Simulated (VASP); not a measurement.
VASP input:

**POSCAR**
```
CoSi2
1
   -0.0000000000     2.6786970382     2.6786970382
    2.6786970382    -0.0000000000     2.6786970382
    2.6786970382     2.6786970382    -0.0000000000
Co Si
1 2
Direct
  0.0000000000   0.0000000000   0.0000000000
  0.2500000000   0.2500000000   0.2500000000
  0.7546664478   0.7546664478   0.7453335522
```

**INCAR**
```
ALGO = Normal
EDIFF = 1E-7
ENCUT = 480
GGA = PE
ISIF = 2
ISMEAR = 1
LASPH = .True.
LCHARG = .False.
LMAXMIX = 4
LREAL = .False.
LWAVE = .False.
NELM = 100
PREC = Accurate
SIGMA = 0.1
SYSTEM = CoSi2
```

### KPOINTS
```
kpoints
0
Gamma
 10 10 10
```

POTCAR, in this order: Co Si (PBE.64 set). Program: vasp_std.

Question: Translate this PBE calculation to Quantum ESPRESSO's pw.x.

Answer: One equivalent input (not run):
```
&CONTROL
  calculation = 'scf'
  pseudo_dir = './pseudo'
  outdir = './out'
  tprnfor = .true.
  tstress = .true.
/
&SYSTEM
  ibrav = 0
  nat = 3
  ntyp = 2
  ecutwfc = 96
  occupations = 'smearing'
  smearing = 'methfessel-paxton'
  degauss = 0.00735
  input_dft = 'pbe'
/
&ELECTRONS
  conv_thr = 7.3e-09
  electron_maxstep = 100
/
ATOMIC_SPECIES
  Co 58.933 Co.upf
  Si 28.085 Si.upf
CELL_PARAMETERS angstrom
    -0.0000000    2.6786970    2.6786970
     2.6786970   -0.0000000    2.6786970
     2.6786970    2.6786970   -0.0000000
ATOMIC_POSITIONS crystal
  Co   0.0000000  0.0000000  0.0000000
  Si   0.2500000  0.2500000  0.2500000
  Si   0.7546664  0.7546664  0.7453336
K_POINTS automatic
  10 10 10 0 0 0
```
What does not carry over: the potentials are each code's own (VASP's PAW set, PseudoDojo norm-conserving files in pw.x), so ENCUT and ecutwfc are chosen apart and not converted; conv_thr bounds pw.x's estimated SCF error, while EDIFF bounds the energy change between steps.

The compound is CoSi2 in the fluorite structure. This cell was strained or had an atom moved on purpose.
